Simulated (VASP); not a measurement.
Set up this calculation in VASP 6.6.1, as the native input.

- Task: single point
- Functional: PBEsol
- Dispersion: D3(BJ)
- Potentials or basis: VASP PAW PBE potentials, release 64 (S, W_sv, Mo_sv, Se)
- Cutoff: 520 eV
- k mesh: 12 × 12 × 1
- Occupations: gaussian, width 0.04 eV
- Spin: no spin polarisation
- Dipole correction: yes
- Further INCAR settings: ALGO = Fast; EDIFF = 1e-06; NBANDS = 35

The structure of MoWSeS3 (an interface model) lies in POSCAR:

```
MoWSeS3
1.0
    3.1236310588      0.0000000000      0.0000000000
   -1.5618155294      2.7051438490      0.0000000000
    0.0000000000      0.0000000000     24.5400000000
S W Mo Se
3 1 1 1
Direct
    0.6666666667      0.3333333333      0.3145017898
    0.6666666667      0.3333333333      0.4424342328
    0.0000000000      0.0000000000      0.5539709092
    0.3333333333      0.6666666667      0.3785857305
    0.3333333333      0.6666666667      0.6168509571
    0.0000000000      0.0000000000      0.6871364133
```

The cell was built by a generator and needn't be a form met in nature.

The input as run:

INCAR

```
SYSTEM = MoWSeS3
ALGO     = Fast           ! electronic algorithm
DIPOL    = 0.5 0.5 0.499
EDIFF    = 1E-6           ! SCF threshold, eV
ENCUT    = 520            ! plane-wave cutoff, eV
GGA      = PS             ! functional
IDIPOL   = 3            
ISIF     = 2              ! what is computed and relaxed
ISMEAR   = 0              ! smearing method
IVDW     = 12             ! dispersion correction
LASPH    = .TRUE.         ! aspherical terms in the spheres
LCHARG   = .FALSE.        ! write CHGCAR
LDIPOL   = .TRUE.       
LREAL    = .FALSE.        ! projectors in reciprocal space
LWAVE    = .FALSE.        ! write WAVECAR
NBANDS   = 35             ! bands
NELM     = 100            ! most SCF steps
PREC     = Accurate       ! precision mode
SIGMA    = 0.04           ! smearing width, eV
```

KPOINTS

```
k-points
0
G
  12 12 1
  0 0 0
```

Potentials or basis: VASP PAW PBE potentials, release 64 (S, W_sv, Mo_sv, Se).

The run is started by

```bash
$ cat potpaw_PBE.64/S/POTCAR potpaw_PBE.64/W_sv/POTCAR potpaw_PBE.64/Mo_sv/POTCAR potpaw_PBE.64/Se/POTCAR > POTCAR
$ mpirun -np 1 vasp_std > vasp.out
```

Results of the run:

```
Largest force              : 0.048 eV/Å
Band gap on the k mesh     : 0.85 eV, indirect (least direct gap 1.79 eV)
Dispersion energy per atom : -0.342 eV
```

Caveat: the PAW data sets were made with another functional, which shifts forces and pressure a little; spin-orbit coupling is left out, which moves the levels of the heavy elements.

It took 2.5 min on 1 thread of Intel(R) Xeon(R) Platinum 8488C (Sapphire Rapids), with other jobs on the host, peak memory 0.43 GiB.
